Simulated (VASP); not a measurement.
Calculation: revTPSS meta-GGA, VASP's PBE PAW potentials (set 64) (plane waves; VASP 6.6.1).

Input for VASP

KPOINTS:
```
Automatic mesh
0
Gamma
12 12 12
0 0 0
```

POSCAR:
```
InAs
1.0
  0.0000000000   3.0577566337   3.0577566337
  3.0577566337   0.0000000000   3.0577566337
  3.0577566337   3.0577566337   0.0000000000
In As
1 1
Cartesian
  0.0000000000   0.0000000000   0.0000000000
  1.5288783168   1.5288783168   1.5288783168
```

**KPOINTS_OPT**
```
k-points along high-symmetry lines
10
Line-mode
Reciprocal
  0.000000   0.000000   0.000000 ! GAMMA
 -0.500000  -0.500000   0.000000 ! X

 -0.500000  -0.500000   0.000000 ! X
 -0.375000  -0.375000   0.250000 ! U

 -0.375000  -0.000000   0.375000 ! K
  0.000000   0.000000   0.000000 ! GAMMA

  0.000000   0.000000   0.000000 ! GAMMA
 -0.000000  -0.000000   0.500000 ! L

 -0.000000  -0.000000   0.500000 ! L
 -0.500000  -0.250000   0.250000 ! W

 -0.500000  -0.250000   0.250000 ! W
 -0.500000  -0.500000   0.000000 ! X
```

INCAR:
```
! general
SYSTEM  = InAs
PREC    = Accurate
ENCUT   = 520   ! plane-wave cut-off (eV)
LREAL   = .FALSE.   ! projection in real space or not
LASPH   = .TRUE.   ! aspherical one-centre terms

! electronic loop
EDIFF   = 1E-7
NELM    = 100
ALGO    = Normal   ! blocked Davidson
LMAXMIX = 4
LMIXTAU = .TRUE.

! smearing
ISMEAR  = -5   ! tetrahedra, Bloechl

! functional
METAGGA = RTPSS

! ions
ISIF    = 2   ! forces and stress, cell fixed

! output
LWAVE   = .FALSE.
LCHARG  = .FALSE.
LORBIT  = 11
NEDOS   = 601
```

POTCAR, in this order: In_d As (PBE.64 set). Program: vasp_std.

Q: What will the output report for the number of irreducible k-points (NKPTS), largest plane-wave count, number of space-group operations, FFT grid (NGX, NGY, NGZ)?

A: 
The number of irreducible k-points (NKPTS) comes out as 72. The largest plane-wave count comes out as 1572 and the number of space-group operations is 24. The FFT grid (NGX, NGY, NGZ) comes out as 32 × 32 × 32.

The compound is InAs in the zinc blende structure. It was relaxed first.
